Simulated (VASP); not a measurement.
```xyz
1
Lattice="0.0000 3.0295 2.9770 3.1173 0.0000 2.9770 3.1173 3.0295 0.0000" Properties=species:S:1:pos:R:3 pbc="T T T"
Sr     0.0000     0.0000     0.0000
```

The base run (VASP): PBE GGA, plane waves, VASP's PBE PAW potentials (set 64). Settings: 400 eV cut-off, 9×9×9 Γ-centred mesh, first-order Methfessel-Paxton smearing of 0.10 eV, potentials Sr_sv.

One setting is varied; ΔE counts from the base run. The base run took about 20 core-seconds. Costs are core time on shared hosts, one run each; read them as rough ratios.

Pressures at a finite cut-off, here 400 eV, hold a Pulay part, which wasn't tested here.

```
setting         cost over the base run  electronic steps  ΔE (meV/atom)  pressure (GPa)
--------------  ----------------------  ----------------  -------------  --------------
base run                     reference                11            0.0           -0.36
ISYM = 1          within a factor of 2                11            0.0           -0.36
SYMPREC = 1E-3    within a factor of 2                11            0.0           -0.36
ISYM = 0                 about 3 times                11            0.0           -0.36
ISYM = -1                          ___                11            0.0           -0.36
```

Task: What belongs in the gaps?

Result: 
- ISYM = -1, cost over the base run: about 5 times

Left out are runs that failed, have no time on record or changed the cell.

The compound is Sr in the fcc structure. The cell was not relaxed at this level, it is distorted from the ideal structure.
